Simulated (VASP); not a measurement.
An input for the unnamed code (written as the equivalent of a VASP run, and not itself run):

Unnamed-code input:
```yaml
crystal:
  lattice:
    - [5.4200400, 0.0000000, 0.0000000]
    - [-2.7100200, 4.6938920, 0.0000000]
    - [0.0000000, 0.0000000, 9.6533600]
  atoms:
    - { symbol: Na, position: [0.3222280, 0.6612280, 0.9167800] }
    - { symbol: Na, position: [0.6639360, 0.3232030, 0.0832850] }
    - { symbol: Na, position: [0.6776100, 0.3424690, 0.4137580] }
    - { symbol: Na, position: [0.3271500, 0.6511960, 0.5822790] }
    - { symbol: Na, position: [0.0098580, 0.0050940, 0.2527820] }
    - { symbol: Na, position: [0.0054370, 0.0218400, 0.7519040] }
    - { symbol: Bi, position: [0.6674940, 0.3394450, 0.7508130] }
    - { symbol: Bi, position: [0.3262870, 0.6555240, 0.2484000] }
kpoints:
  mp_grid: { grid: [5, 5, 3] }
hamiltonian:
  xc: lda
  pseudopotentials: { kind: paw }
scf:
  occupations: { method: fermi_dirac, width: 0.05 }
  max_iter: 100
output: { forces: true, stress: true, eigenvalues: true }
```

**Question.** Write the VASP files for the same calculation (LDA).

**Answer.** Several could match; the one computed here: 
POSCAR:
```
Na3Bi
1
    5.4200400000     0.0000000000     0.0000000000
   -2.7100200000     4.6938920000     0.0000000000
    0.0000000000     0.0000000000     9.6533600000
Na Bi
6 2
Direct
  0.3222280000   0.6612280000   0.9167800000
  0.6639360000   0.3232030000   0.0832850000
  0.6776100000   0.3424690000   0.4137580000
  0.3271500000   0.6511960000   0.5822790000
  0.0098580000   0.0050940000   0.2527820000
  0.0054370000   0.0218400000   0.7519040000
  0.6674940000   0.3394450000   0.7508130000
  0.3262870000   0.6555240000   0.2484000000
```

### INCAR
```
ALGO = Normal
EDIFF = 1E-6   ! SCF stop (eV)
ISMEAR = -1   ! Fermi-Dirac
ENCUT = 300   ! plane-wave cut-off (eV)
SYSTEM = Na3Bi
LCHARG = F
LMAXMIX = 4
LWAVE = F
NELM = 100   ! most electronic steps
ISIF = 2   ! forces and stress, cell fixed
LASPH = T   ! aspherical one-centre terms
PREC = Accurate
SIGMA = 0.05   ! width (eV)
LREAL = F
```

**KPOINTS**
```
Automatic
0
gamma
5 5 3
```

POTCAR, in this order: Na_pv Bi_d (LDA.64 set). Program: vasp_std.

Limits of the translation: each code has its own PAW files, so the cut-off isn't converted (ENCUT is set for VASP's; basis.ecutwfc is left out, and the unnamed code then takes the one that its files recommend); the unnamed code stops its SCF on the density residual and VASP on the energy change (EDIFF); the unnamed code's lda is the Perdew-Wang form, while the LDA potentials of VASP carry Perdew-Zunger's.

The structure comes from a computed database's Na3Bi entry (P6_3/mmc); how it stands against other phases isn't given here. The cell was not relaxed at this level, atoms are displaced from their ideal sites.
